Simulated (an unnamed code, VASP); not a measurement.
# CaAl2Si2O8 (glassy CaAl2Si2O8) in two plane-wave programs, part 2 of 2

Aim: how closely do two programs agree when they are given the same cell, functional and k mesh? Of the first pair: The structure shown is the start of the unnamed-code relaxation below; VASP solves that cell, so the two are compared at the walk's first step.

VASP 6.6.1 and the unnamed code.

So far. Step 3 (VASP: single point, PBE, start cell, pair 1): The run ends at a pressure of 6.50 GPa, with forces up to 5.6 eV/Å.

### Step 6. VASP: single point, PBE, relaxed cell, pair 2

Level of this step: PBE; plane waves and PAW (Al, Ca_sv, O, Si) (VASP).

The same cell, functional, mesh and smearing now go to VASP, with its own data sets.

File INCAR:

```
SYSTEM = CaAl2Si2O8
PREC = Accurate
ENCUT = 600
EDIFF = 1E-06
NELM = 120
ISMEAR = 0
SIGMA = 0.05
LREAL = Auto
ALGO = Normal
GGA = PE
NBANDS = 416
LORBIT = 11
LWAVE = .FALSE.
LCHARG = .FALSE.
ISIF = 2
LASPH = .TRUE.
GGA_COMPAT = .FALSE.
EFERMI = MIDGAP
NCORE = 4
```

File POSCAR:

```
CaAl2Si2O8
1.0
   11.6753880000     -0.2095910000      0.2971380000
   -0.2095910000     11.6231530000      0.2912090000
    0.2971380000      0.2912090000     11.6807550000
Al Ca O Si
18 9 72 18
Direct
    0.3432200000      0.9909500000      0.9437700000
    0.8441100000      0.9669600000      0.0718400000
    0.6187000000      0.8524500000      0.4141700000
    0.3091800000      0.2354400000      0.3013800000
    0.9605300000      0.5110400000      0.2998900000
    0.8208300000      0.9851100000      0.4978600000
    0.8889600000      0.6740700000      0.9006500000
    0.9986400000      0.8168200000      0.6172000000
    0.4494200000      0.9949200000      0.5499000000
    0.4025700000      0.6293400000      0.6988100000
    0.0852100000      0.9774500000      0.3863100000
    0.9360000000      0.0971200000      0.2575500000
    0.7818900000      0.1781100000      0.7976300000
    0.5660000000      0.8734300000      0.7015200000
    0.1014600000      0.9629700000      0.0942600000
    0.6115000000      0.0389500000      0.9840100000
    0.5097600000      0.1391000000      0.7816000000
    0.3233700000      0.6314500000      0.1778300000
    0.2466300000      0.7279300000      0.9211100000
    0.4354000000      0.3188100000      0.5328200000
    0.2458800000      0.8062500000      0.4939500000
    0.9909500000      0.2241300000      0.9758100000
    0.6946800000      0.4870700000      0.4360200000
    0.2164700000      0.4462300000      0.8960700000
    0.6674600000      0.6266500000      0.7558600000
    0.3224900000      0.2271700000      0.0238400000
    0.9087800000      0.7799200000      0.3301600000
    0.3856800000      0.7297700000      0.0649500000
    0.8317700000      0.8279900000      0.1456200000
    0.7295000000      0.9555700000      0.9877500000
[... 81 atom lines left out ...]
    0.8972600000      0.5626900000      0.5756300000
    0.4742800000      0.8330700000      0.0974400000
    0.8316000000      0.9146600000      0.7648200000
    0.0705600000      0.6764900000      0.0989700000
    0.7296000000      0.7437900000      0.0976900000
    0.9522800000      0.3044200000      0.6411700000
```

File KPOINTS:

```
Automatic mesh
0
Gamma
1 1 1
0 0 0
```

Potentials, in the order of the species: Al, Ca_sv, O and Si (PBE family, release 64).

Launch:

```bash
$ mpirun -np 16 vasp_gam
```

The program printed:

```text
[... set-up lines as in an earlier step ...]
 entering main loop
       N       E                     dE             d eps       ncg     rms          rms(c)
DAV:   1     0.731850352259E+04    0.73185E+04   -0.40605E+05   832   0.174E+03
DAV:   2    -0.233736450666E+03   -0.75522E+04   -0.72699E+04  1008   0.430E+02
DAV:   3    -0.971540351471E+03   -0.73780E+03   -0.73227E+03   992   0.146E+02
DAV:   4    -0.999749763091E+03   -0.28209E+02   -0.28089E+02  1080   0.258E+01
[...]
DAV:  17    -0.875072725129E+03   -0.71198E-05   -0.33308E-04  1016   0.389E-02    0.191E-02
DAV:  18    -0.875072727876E+03   -0.27470E-05   -0.43533E-05  1008   0.113E-02    0.157E-02
DAV:  19    -0.875072728492E+03   -0.61549E-06   -0.86297E-06   936   0.734E-03
   1 F= -.87507273E+03 E0= -.87507273E+03  d E =0.000000E+00
```

From OUTCAR (step 6):

```text
  Total       -0.7221478     -0.5405238     -0.7977850      0.0876728      0.0022320     -0.2672295
  in kB       -0.7310953     -0.5472209     -0.8076696      0.0887591      0.0022597     -0.2705406
  external PRESSURE =      -0.6953286 kB  Pullay stress =       0.0000000 kB

 POSITION                                       TOTAL-FORCE (eV/Angst)
 -----------------------------------------------------------------------------------
      4.07996     11.72086     11.41450         0.005982     -0.028706     -0.015060
[...]
5.98171      3.38825      8.71337         0.001104     -0.043501     -0.000372
      8.93609      9.91221      5.58610        -0.035050      0.017961      0.016244
     11.28473      7.77154      7.82092         0.011795      0.053866      0.014969
      0.44440      3.19368      6.27953         0.003378     -0.002116      0.004420
      4.89010      4.67838     10.84186        -0.016243     -0.002645      0.033573
      8.56623      7.19292      2.54440        -0.002666      0.015843     -0.010722
      3.34420     10.69206     10.16774         0.021137      0.048633      0.009160
      7.69320      1.67623     10.21912         0.006590     -0.002267      0.000254
      9.75267      3.50263     10.79318        -0.003219     -0.041506     -0.022409
      3.90111      7.84858      4.08582        -0.020025     -0.005420     -0.036156
      7.12210     11.05479      3.93683        -0.005429     -0.052008      0.041205
     10.99111      0.49432      5.00714         0.002334     -0.005581      0.002544
[...]
-----------------------------------------------------------------------------------
    total drift:                               -0.002433      0.002051      0.007222

  FREE ENERGIE OF THE ION-ELECTRON SYSTEM (eV)
  ---------------------------------------------------
  free  energy   TOTEN  =      -875.0727284918 eV

  energy  without entropy=     -875.0727284918  energy(sigma->0) =     -875.07272849

[... 1 part as in an earlier step ...]

[... 2 further parts left out ...]
[key lines of the parts left out:]
E-fermi :   3.8922
```

The run ends at a pressure of -0.07 GPa, with forces up to 0.072 eV/Å.

### Step 7. Comparison

What differs besides the data sets and the points named for the pairs above, as far as they apply: the cutoff is 420 eV in the unnamed code and 600 eV in VASP (PREC = Accurate, projectors in real space). Total energies have different zeros and are not compared.

Compared:

```csv
quantity,unnamed code,VASP,difference
pressure (GPa),0.00,-0.07,+0.07
gap on the k mesh (eV),3.909,3.909,0.000
```

Forces on 7 of the 117 atoms, those with the largest forces and the largest differences (eV/Å; atoms numbered as in POSCAR):

```csv
atom,"unnamed code x, y, z","VASP x, y, z"
O33,"-0.003, 0.001, -0.001","0.058, 0.024, -0.030"
O46,"0.006, -0.002, 0.003","-0.010, -0.059, -0.029"
O48,"0.006, -0.001, -0.009","0.020, -0.008, -0.064"
O77,"0.000, -0.002, 0.000","-0.005, -0.052, 0.041"
Si109,"0.003, -0.003, 0.003","0.037, -0.028, -0.055"
Si111,"0.003, 0.003, 0.008","0.069, 0.013, -0.010"
Si112,"0.003, -0.010, -0.011","0.054, -0.031, -0.010"
```

The forces differ by 23 meV/Å r.m.s., where the r.m.s. force is 0.005 eV/Å in the unnamed code and 0.023 eV/Å in VASP: the atoms lie near their places of rest in the unnamed code, so a percentage would say little (all taken over all components). A gap on the mesh is an upper bound, since the band edges may lie between its points.

### Step 8. What came out

```
r.m.s. force difference (single point, PBE, start cell, pair 1)   : 2.0 % of the r.m.s. force
r.m.s. force difference (single point, PBE, relaxed cell, pair 2) : 23 meV/Å
```

What this shows: The r.m.s. force difference is 23 meV/Å (single point, PBE, relaxed cell, pair 2), beyond the 12 meV/Å picked in this series as the mark of a large difference. What causes the difference of the single point, PBE, relaxed cell, pair 2 pair stays open here. Such differences can come from data sets, numerical settings and the points named under the comparisons, not from the functional's error against experiment.

[Lines on the potential files, build, host, timing and source positions are cut from VASP's logs without a mark.]

[Logs are printed without paths, hosts, clocks, repeated set-up lines and the standing remarks that a program may print on its own settings, such as how far it seeks lower states.]

[Hosts, paths, dates, database ids (printed as entryN), source tags and the programs' standing remarks are cut or masked in the printed files.]

[VASP runs that did not converge can be left out without a line of their own.]
